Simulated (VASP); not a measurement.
All values below come from PBE GGA, VASP's PBE PAW potentials (set 64) (plane waves; VASP 6.6.1).

VASP ran on this input.

### INCAR
```
ALGO = Normal
DIPOL = 0.5 0.5 0.5
EDIFF = 1E-5
EDIFFG = -0.03
ENCUT = 400
GGA = PE
IBRION = 2
IDIPOL = 3
ISIF = 2
ISMEAR = 1
LASPH = T
LCHARG = F
LDIPOL = T
LMAXMIX = 6
LREAL = F
LWAVE = T
NELM = 100
NELMIN = 4
NSW = 120
PREC = Normal
SIGMA = 0.1
SYSTEM = Ta16Si
```

POSCAR:
```
Ta16Si
1
    6.6175636850    -0.0000000000     0.0000000000
    3.3087818425     4.6793244014     0.0000000000
   -0.0000000000     0.0000000000    21.0562424022
Ta Si
16 1
Direct
  0.7500681680   0.4998636640   0.3399017229
  0.2499318320   0.5001363360   0.3399017229
  0.7510921498   0.0000000000   0.3397517474
  0.2489078502   0.0000000000   0.3397517474
  0.0000000000   0.0000000000   0.4455765506
  0.5000000000   0.0000000000   0.4453071063
  0.0000000000   0.5000000000   0.4459598170
  0.5000000000   0.5000000000   0.4459598170
  0.7495795029   0.5008409942   0.5584068641
  0.2504204971   0.4991590058   0.5584068641
  0.7442761226   0.0000000000   0.5558657068
  0.2557238774   0.0000000000   0.5558657068
  0.0000000000   0.0000000000   0.6578638457
  0.5000000000   0.0000000000   0.6650608879
  0.0000000000   0.5000000000   0.6664681833
  0.5000000000   0.5000000000   0.6664681833
  0.0000000000   0.0000000000   0.7739635264
```

KPOINTS:
```
kpoints
0
G
5 6 1
0 0 0
```

POTCAR, in this order: Ta Si (PBE.64 set). Program: vasp_std.

What VASP printed:

OSZICAR:
```
       N       E                     dE             d eps       ncg     rms          rms(c)
DAV:   1     0.287071839044E+03    0.28707E+03   -0.26203E+04  1632   0.105E+03
DAV:   2    -0.143630438771E+03   -0.43070E+03   -0.41521E+03  2255   0.195E+02
DAV:   3    -0.195598083787E+03   -0.51968E+02   -0.48900E+02  2181   0.666E+01
DAV:   4    -0.200687088829E+03   -0.50890E+01   -0.49384E+01  2816   0.185E+01
DAV:   5    -0.200901352877E+03   -0.21426E+00   -0.20804E+00  2536   0.369E+00    0.530E+01
DAV:   6    -0.209076088730E+03   -0.81747E+01   -0.22274E+02  2447   0.339E+01    0.286E+01
DAV:   7    -0.217033395237E+03   -0.79573E+01   -0.42577E+02  2611   0.509E+01    0.281E+01
DAV:   8    -0.318056883138E+03   -0.10102E+03   -0.13474E+03  3048   0.767E+01    0.362E+01
DAV:   9    -0.182456917131E+03    0.13560E+03   -0.42423E+02  2821   0.517E+01    0.149E+01
DAV:  10    -0.183955172215E+03   -0.14983E+01   -0.14976E+02  2728   0.250E+01    0.585E+00
DAV:  11    -0.185086144123E+03   -0.11310E+01   -0.33813E+01  2696   0.133E+01    0.310E+00
DAV:  12    -0.185431648449E+03   -0.34550E+00   -0.44320E+00  2816   0.473E+00    0.265E+00
DAV:  13    -0.185511279125E+03   -0.79631E-01   -0.62559E-01  2648   0.146E+00    0.230E+00
DAV:  14    -0.185485558275E+03    0.25721E-01   -0.38341E-01  2592   0.167E+00    0.156E+00
DAV:  15    -0.185429813629E+03    0.55745E-01   -0.12548E-01  2168   0.972E-01    0.947E-01
DAV:  16    -0.185415602622E+03    0.14211E-01   -0.11176E-01  2656   0.767E-01    0.782E-01
DAV:  17    -0.185406123758E+03    0.94789E-02   -0.23965E-02  2616   0.418E-01    0.532E-01
DAV:  18    -0.185401608253E+03    0.45155E-02   -0.12301E-02  2784   0.299E-01    0.369E-01
DAV:  19    -0.185400296601E+03    0.13117E-02   -0.54118E-03  2504   0.206E-01    0.177E-01
DAV:  20    -0.185399760435E+03    0.53617E-03   -0.16537E-03  2520   0.112E-01    0.959E-02
DAV:  21    -0.185399573049E+03    0.18739E-03   -0.12339E-03  2640   0.876E-02    0.451E-02
DAV:  22    -0.185399551693E+03    0.21356E-04   -0.21293E-04  2288   0.422E-02    0.308E-02
DAV:  23    -0.185399549134E+03    0.25591E-05   -0.48167E-05  1752   0.206E-02
   1 F= -.18539955E+03 E0= -.18540038E+03  d E =-.185400E+03
       N       E                     dE             d eps       ncg     rms          rms(c)
DAV:   1    -0.185400027115E+03   -0.47542E-03   -0.50584E-02  1704   0.808E-01    0.563E-02
DAV:   2    -0.185400630211E+03   -0.60310E-03   -0.38390E-03  2848   0.174E-01    0.997E-02
DAV:   3    -0.185400335217E+03    0.29499E-03   -0.56189E-03  2896   0.207E-01    0.692E-02
DAV:   4    -0.185400088584E+03    0.24663E-03   -0.10888E-03  2853   0.927E-02    0.312E-02
DAV:   5    -0.185400095118E+03   -0.65344E-05   -0.15211E-04  2352   0.370E-02    0.139E-02
DAV:   6    -0.185400107958E+03   -0.12840E-04   -0.28659E-05  1224   0.178E-02    0.915E-03
DAV:   7    -0.185400116954E+03   -0.89957E-05   -0.57584E-06   951   0.911E-03
   2 F= -.18540012E+03 E0= -.18540100E+03  d E =-.567820E-03
       N       E                     dE             d eps       ncg     rms          rms(c)
DAV:   1    -0.185400206488E+03   -0.98530E-04   -0.38677E-03  1686   0.223E-01    0.153E-02
DAV:   2    -0.185400256865E+03   -0.50376E-04   -0.27911E-04  2560   0.459E-02    0.270E-02
DAV:   3    -0.185400227054E+03    0.29811E-04   -0.33164E-04  2277   0.513E-02    0.145E-02
DAV:   4    -0.185400219444E+03    0.76097E-05   -0.43732E-05  1357   0.211E-02
   3 F= -.18540022E+03 E0= -.18540111E+03  d E =-.670311E-03
       N       E                     dE             d eps       ncg     rms          rms(c)
DAV:   1    -0.185400325647E+03   -0.98593E-04   -0.15412E-02  1662   0.446E-01    0.327E-02
DAV:   2    -0.185400370064E+03   -0.44417E-04   -0.46818E-04  2656   0.625E-02    0.275E-02
DAV:   3    -0.185400447716E+03   -0.77652E-04   -0.86139E-04  2792   0.813E-02    0.449E-02
DAV:   4    -0.185400345109E+03    0.10261E-03   -0.55428E-04  2637   0.648E-02    0.185E-02
DAV:   5    -0.185400343387E+03    0.17218E-05   -0.64266E-05  1786   0.234E-02
   4 F= -.18540034E+03 E0= -.18540126E+03  d E =-.794254E-03
```

**OUTCAR**
```
------------------------ aborting loop because EDIFF is reached ----------------------------------------
  FORCE on cell =-STRESS in cart. coord.  units (eV):
  Direction    XX          YY          ZZ          XY          YZ          ZX
  --------------------------------------------------------------------------------------
  Total      -10.0868841     -9.7493398     -0.6986308      0.0000000      0.0000000      0.0000000
  in kB      -24.7859437    -23.9565146     -1.7167068      0.0000000      0.0000000      0.0000000
  external PRESSURE =     -16.8197217 kB  Pullay stress =       0.0000000 kB
  volume of cell :      652.02
      direct lattice vectors                 reciprocal lattice vectors
     6.617563685  0.000000000  0.000000000     0.151113015 -0.106853032  0.000000000
     3.308781843  4.679324401  0.000000000     0.000000000  0.213706064  0.000000000
     0.000000000  0.000000000 21.056242402     0.000000000  0.000000000  0.047491854
 POSITION                                       TOTAL-FORCE (eV/Angst)
 -----------------------------------------------------------------------------------
      6.61756      2.33893      7.15976        -0.000000      0.000558      0.019573
      3.30878      2.34040      7.15976         0.000000     -0.000558      0.019573
      4.97069      0.00000      7.15365         0.003741      0.000000      0.009683
      1.64688      0.00000      7.15365        -0.003741      0.000000      0.009683
      6.61756      0.00000      9.38517         0.000000      0.000000      0.005422
      3.30878      0.00000      9.37635         0.000000      0.000000      0.001603
      8.27195      2.33966      9.39221         0.000000      0.000000      0.009238
      4.96317      2.33966      9.39221         0.000000      0.000000      0.009238
      6.61756      2.34163     11.75517        -0.000000      0.010598      0.003449
      3.30878      2.33769     11.75517         0.000000     -0.010598      0.003449
      4.92761      0.00000     11.70507        -0.008824      0.000000     -0.008364
      1.68996      0.00000     11.70507         0.008824      0.000000     -0.008364
      6.61756      0.00000     13.85008         0.000000      0.000000     -0.001198
      3.30878      0.00000     13.99958         0.000000      0.000000     -0.029725
      8.27195      2.33966     14.03387         0.000000      0.000000     -0.009856
      4.96317      2.33966     14.03387         0.000000      0.000000     -0.009856
      6.61756      0.00000     16.29439         0.000000      0.000000     -0.023548
 -----------------------------------------------------------------------------------
    total drift:                               -0.000003     -0.000005     -0.003241
  FREE ENERGIE OF THE ION-ELECTRON SYSTEM (eV)
  ---------------------------------------------------
  free  energy   TOTEN  =      -185.4003433872 eV

  energy  without entropy=     -185.4031033319  energy(sigma->0) =     -185.40126337

 reached required accuracy - stopping structural energy minimisation
```
(Selected blocks of OUTCAR.)

**CONTCAR**
```
Ta16Si
   1.00000000000000
     6.6175636850000004    0.0000000000000000    0.0000000000000000
     3.3087818425000002    4.6793244013999997    0.0000000000000000
     0.0000000000000000    0.0000000000000000   21.0562424021999988
  Ta              Si
    16     1
Direct
     0.7500783332320957    0.4998433335358084    0.3400303493638850
     0.2499216667679042    0.5001566664641915    0.3400303493638850
     0.7511355778080980    0.0000000000000000    0.3397402728861824
     0.2488644221919019    0.0000000000000000    0.3397402728861824
     1.0000000000000000    0.0000000000000000    0.4457191215113188
     0.5000000000000000    0.0000000000000000    0.4453001203308589
     1.0000000000000000    0.5000000000000000    0.4460533712538786
     0.5000000000000000    0.5000000000000000    0.4460533712538786
     0.7497892654202016    0.5004214691595895    0.5582750111940891
     0.2502107345797983    0.4995785308404105    0.5582750111940891
     0.7446257841926789    0.0000000000000000    0.5558956236089767
     0.2553742158073211    0.0000000000000000    0.5558956236089767
     1.0000000000000000    0.0000000000000000    0.6577658602499327
     0.5000000000000000    0.0000000000000000    0.6648657966869175
     1.0000000000000000    0.5000000000000000    0.6664944178006815
     0.5000000000000000    0.5000000000000000    0.6664944178006815
     1.0000000000000000    0.0000000000000000    0.7738510089055910
```

The cell is a thin slab with vacuum, built from Ta (bcc): (110) face, Si adsorbed on top of a Ta atom. Symmetry keeps Si from moving sideways, so this relaxation doesn't show that the site is a minimum or the most stable one.
